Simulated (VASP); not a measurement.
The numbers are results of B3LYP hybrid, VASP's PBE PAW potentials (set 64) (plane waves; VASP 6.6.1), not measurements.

Input for VASP

### KPOINTS
```
Automatic mesh
0
Gamma
6 6 6
0 0 0
```

### INCAR
```
# general
SYSTEM    =  HgS
PREC      =  Accurate
ENCUT     =  520
LREAL     =  .FALSE.
LASPH     =  .TRUE.   # aspherical one-centre terms
ISYM      =  3

# electronic loop
EDIFF     =  1E-6   # SCF stop (eV)
NELM      =  60   # most electronic steps
ALGO      =  Normal
LMAXMIX   =  6

# smearing
ISMEAR    =  0   # Gaussian
SIGMA     =  0.05

# functional
GGA       =  B3
AGGAC     =  0.81
AGGAX     =  0.72
ALDAC     =  0.19
LHFCALC   =  .TRUE.
AEXX      =  0.2
HFRCUT    =  -1
PRECFOCK  =  Fast

# ions
ISIF      =  2   # forces and stress, cell fixed

# output
LWAVE     =  .FALSE.
LCHARG    =  .FALSE.
```

**KPOINTS_OPT**
```
named points and PBE's band edges
8
Reciprocal
  0.000000   0.000000   0.000000 1 ! GAMMA
 -0.500000  -0.500000   0.000000 1 ! X
  0.000000   0.000000   0.500000 1 ! L
 -0.500000  -0.250000   0.250000 1 ! W
 -0.375000   0.000000   0.375000 1 ! K
 -0.375000  -0.375000   0.250000 1 ! U
 -0.464290  -0.232140   0.267860 1 ! near an edge
 -0.464290  -0.464290   0.000000 1 ! near an edge
```

### POSCAR
```
HgS
1
    0.0000000000     3.0002722793     3.0002722793
    3.0002722793     0.0000000000     3.0002722793
    3.0002722793     3.0002722793     0.0000000000
Hg S
1 1
Direct
  0.0000000000   0.0000000000   0.0000000000
  0.2500000000   0.2500000000   0.2500000000
```

POTCAR, in this order: Hg S (PBE.64 set). Program: vasp_std. Read from the step before: WAVECAR.

Output of the run:

**OUTCAR**
```
 ion  position               nearest neighbor table
   1  0.000  0.000  0.000-   2 2.60   2 2.60   2 2.60   2 2.60
   2  0.250  0.250  0.250-   1 2.60   1 2.60   1 2.60   1 2.60
  LATTYP: Found a face centered cubic cell.
 ALAT       =     6.0005445586
 Subroutine PRICEL returns:
 Original cell was already a primitive cell.
 Subroutine GETGRP returns: Found 24 space group operations
The static configuration has the point symmetry T_d .
The dynamic configuration has the point symmetry T_d .
 Subroutine INISYM returns: Found 24 space group operations
 Subroutine IBZKPT returns following result:
 Found     16 irreducible k-points:

 Following reciprocal coordinates:
            Coordinates               Weight
  0.000000  0.000000  0.000000      1.000000
  0.166667  0.000000  0.000000      8.000000
  0.333333  0.000000  0.000000      8.000000
  0.500000  0.000000  0.000000      4.000000
  0.166667  0.166667  0.000000      6.000000
  0.333333  0.166667  0.000000     24.000000
  0.500000  0.166667  0.000000     24.000000
 -0.333333  0.166667  0.000000     24.000000
 -0.166667  0.166667  0.000000     12.000000
  0.333333  0.333333  0.000000      6.000000
  0.500000  0.333333  0.000000     24.000000
 -0.333333  0.333333  0.000000     12.000000
  0.500000  0.500000  0.000000      3.000000
  0.500000  0.333333  0.166667     24.000000
 -0.333333  0.333333  0.166667     24.000000
 -0.333333  0.500000  0.166667     12.000000
 Subroutine IBZKPT_HF returns following result:
   k-points           NKPTS =     16   k-points in BZ     NKDIM =    216   number of bands    NBANDS=     13
   number of dos      NEDOS =    301   number of ions     NIONS =      2
   total plane-waves  NPLWV =  32768
   dimension x,y,z NGX =    32 NGY =   32 NGZ =   32
   dimension x,y,z NGXF=    64 NGYF=   64 NGZF=   64
   ions per type =               1   1
   PREC   = accura    normal or accurate (medium, high low for compatibility)
   ISTART =      1    job   : 0-new  1-cont  2-samecut
   ICHARG =      0    charge: 1-file 2-atom 10-const
   ISPIN  =      1    spin polarized calculation?
   LNONCOLLINEAR =      F non collinear calculations
   LSORBIT =      F    spin-orbit coupling
   INIWAV =      1    electr: 0-lowe 1-rand  2-diag
   ENCUT  =  520.0 eV  38.22 Ry    6.18 a.u.   7.89  7.89  7.89*2*pi/ulx,y,z
   NELM   =     60;   NELMIN=  2; NELMDL=  0     # of ELM steps
   EDIFF  = 0.1E-05   stopping-criterion for ELM
   LREAL  =      F    real-space projection
   NLSPLINE    = F    spline interpolate recip. space projectors
   LMAXMIX     =    6 max onsite mixed and CHGCAR
   VOSKOWN=      0    Vosko Wilk Nusair interpolation
   EDIFFG = 0.1E-04   stopping-criterion for IOM
   NSW    =      0    number of steps for IOM
   NBLOCK =      1;   KBLOCK =      1    inner block; outer block
   IBRION =     -1    ionic relax: 0-MD 1-quasi-New 2-CG
   NFREE  =      0    steps in history (QN), initial steepest desc. (CG)
   ISIF   =      2    stress and relaxation
   ISYM   =      3    0-nonsym 1-usesym 2-fastsym
   TEIN   =    0.0    initial temperature
   TEBEG  =    0.0;   TEEND  =   0.0 temperature during run
   SMASS  =  -3.00    Nose mass-parameter (am)
   PSTRESS=    0.0 pullay stress
   NELECT =      18.0000    total number of electrons
   EFERMI =   0.00;   METHOD = LEGACY
   ISMEAR =     0;   SIGMA  =   0.05  broadening in eV -4-tet -1-fermi 0-gaus
   IALGO  =     38    algorithm
   LDIAG  =      T    sub-space diagonalisation (order eigenvalues)
   IMIX   =      1    mixing-type and parameters
     AMIX     =   0.40;   BMIX     =  1.00
     AMIX_MAG =   1.60;   BMIX_MAG =  1.00
     AMIN     =   0.10
   GGA     = B3    functional components
   VOSKOWN =     0    Vosko Wilk Nusair interpolation
...
```

**OSZICAR**
```
       N       E                     dE             d eps       ncg     rms          rms(c)
DAV:   1    -0.523079433277E+01   -0.52308E+01   -0.19450E-01   416   0.464E+00    0.111E+00
DAV:   2    -0.523532168104E+01   -0.45273E-02   -0.24324E-02   461   0.142E+00    0.783E-01
DAV:   3    -0.523382718760E+01    0.14945E-02   -0.51049E-03   446   0.492E-01    0.495E-01
DAV:   4    -0.523403115226E+01   -0.20396E-03   -0.10045E-03   459   0.258E-01    0.310E-01
DAV:   5    -0.523407109809E+01   -0.39946E-04   -0.50040E-05   476   0.911E-02    0.187E-01
DAV:   6    -0.523407193650E+01   -0.83842E-06   -0.12863E-05   446   0.394E-02    0.112E-01
DAV:   7    -0.523407412864E+01   -0.21921E-05   -0.43397E-06   446   0.172E-02    0.670E-02
DAV:   8    -0.523407511664E+01   -0.98801E-06   -0.45138E-07   218   0.756E-03
   1 F= -.52340751E+01 E0= -.52340751E+01  d E =-.100407E-13
       N       E                     dE             ncg
```

File OUTCAR:
```
------------------------ aborting loop because EDIFF is reached ----------------------------------------
  FORCE on cell =-STRESS in cart. coord.  units (eV):
  Direction    XX          YY          ZZ          XY          YZ          ZX
  --------------------------------------------------------------------------------------
  Total        0.4400398      0.4400398      0.4400398     -0.0000000     -0.0000000     -0.0000000
  in kB       13.0524051     13.0524051     13.0524051     -0.0000000     -0.0000000     -0.0000000
  external PRESSURE =      13.0524051 kB  Pullay stress =       0.0000000 kB
  volume of cell :       54.01
      direct lattice vectors                 reciprocal lattice vectors
     0.000000000  3.000272279  3.000272279    -0.166651541  0.166651541  0.166651541
     3.000272279  0.000000000  3.000272279     0.166651541 -0.166651541  0.166651541
     3.000272279  3.000272279  0.000000000     0.166651541  0.166651541 -0.166651541
  FREE ENERGIE OF THE ION-ELECTRON SYSTEM (eV)
  ---------------------------------------------------
  free  energy   TOTEN  =        -5.2340751166 eV

  energy  without entropy=       -5.2340751166  energy(sigma->0) =       -5.23407512

  exchange ACFDT corr.  =         0.00000000  see jH, gK, PRB 81, 115126
```
(Selected blocks of OUTCAR.)

### OUTCAR
```
 val. band max:        0.8598801499   @ k =   0.0000   0.0000   0.0000

 cond. band min:       1.3729508886   @ k =   0.0000   0.0000   0.0000


 Fermi energy:         1.1316287052

 k-point     1 :       0.0000    0.0000    0.0000
  band No.  band energies     occupation
      1     -12.9367      2.00000
      2      -6.6501      2.00000
      3      -6.6501      2.00000
      4      -6.6501      2.00000
      5      -5.8892      2.00000
      6      -5.8892      2.00000
      7       0.8599      2.00000
      8       0.8599      2.00000
      9       0.8599      2.00000
     10       1.3730      0.00000
     11       8.3843      0.00000
     12       8.3843      0.00000
     13       8.3843      0.00000

 k-point     2 :       0.1667    0.0000    0.0000
  band No.  band energies     occupation
      1     -12.8192      2.00000
      2      -6.5959      2.00000
      3      -6.5959      2.00000
      4      -6.5686      2.00000
      5      -5.8913      2.00000
      6      -5.8913      2.00000
      7      -1.0759      2.00000
      8       0.6133      2.00000
      9       0.6133      2.00000
     10       2.9022      0.00000
     11       7.8423      0.00000
     12       8.7102      0.00000
     13       8.7102      0.00000

 k-point     3 :       0.3333    0.0000    0.0000
  band No.  band energies     occupation
      1     -12.5763      2.00000
      2      -6.5036      2.00000
      3      -6.5036      2.00000
      4      -6.1727      2.00000
      5      -5.8665      2.00000
      6      -5.8665      2.00000
      7      -3.1440      2.00000
      8       0.1563      2.00000
      9       0.1563      2.00000
     10       3.5914      0.00000
     11       8.3133      0.00000
     12       9.0724      0.00000
     13       9.0724      0.00000

 k-point     4 :       0.5000    0.0000    0.0000
  band No.  band energies     occupation
      1     -12.4498      2.00000
      2      -6.4699      2.00000
      3      -6.4699      2.00000
...
```

Unless said otherwise, spin-orbit coupling is left out, though it shifts the bands of the heavy elements here.

The compound is HgS in the zinc blende structure, metacinnabar; cinnabar is the stable form. It was relaxed first, which changed the volume by +8 %.
